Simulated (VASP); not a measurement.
OSZICAR of a VASP run on V (bcc):

**OSZICAR**
```
       N       E                     dE             d eps       ncg     rms          rms(c)
DAV:   1     0.823626425400E+02    0.82363E+02   -0.71842E+03  3300   0.139E+03
DAV:   2    -0.972956082767E+01   -0.92092E+02   -0.90155E+02  3396   0.364E+02
DAV:   3    -0.110770053531E+02   -0.13474E+01   -0.13308E+01  3416   0.522E+01
DAV:   4    -0.110847546185E+02   -0.77493E-02   -0.77485E-02  3346   0.423E+00
DAV:   5    -0.110848483516E+02   -0.93733E-04   -0.93732E-04  3456   0.453E-01    0.211E+01
DAV:   6    -0.966096325246E+01    0.14239E+01   -0.54063E+00  3314   0.356E+01    0.253E+00
DAV:   7    -0.963608790314E+01    0.24875E-01   -0.31156E-02  3334   0.226E+00    0.113E+00
DAV:   8    -0.962675676969E+01    0.93311E-02   -0.75063E-03  3312   0.158E+00    0.119E-01
DAV:   9    -0.962676420096E+01   -0.74313E-05   -0.19833E-04  3324   0.231E-01    0.335E-02
DAV:  10    -0.962677075554E+01   -0.65546E-05   -0.10557E-05  3310   0.443E-02    0.128E-03
DAV:  11    -0.962677075175E+01    0.37880E-08   -0.62493E-08  1656   0.387E-03
   1 F= -.92319244E+01 E0= -.92316384E+01  d E =-.923192E+01
```

Q: Which electronic solver shows in the log?

A: It is blocked Davidson (ALGO = Normal, or the opening steps of other solvers). The INCAR had ALGO = Normal.

Q: How was spin treated?

A: Without spin polarisation: there is no mag entry.

Q: Can the final energy be trusted as converged?

A: The run converged. It stopped with EDIFF = 1E-6, NELM = 100, NSW = 40 and EDIFFG = -0.02 after 1 ionic step (PBEsol GGA, plane waves, VASP's PBE PAW potentials (set 64)).

The compound is V in the bcc structure. This run relaxes the cell under an external pressure of 5 GPa (PSTRESS = 50), so the F and E0 of the last line include the pV term, and F is an enthalpy. The energy without pV is that of the last DAV line, -9.62677 eV. The run is not spin-polarised, so no magnetic state was tried.
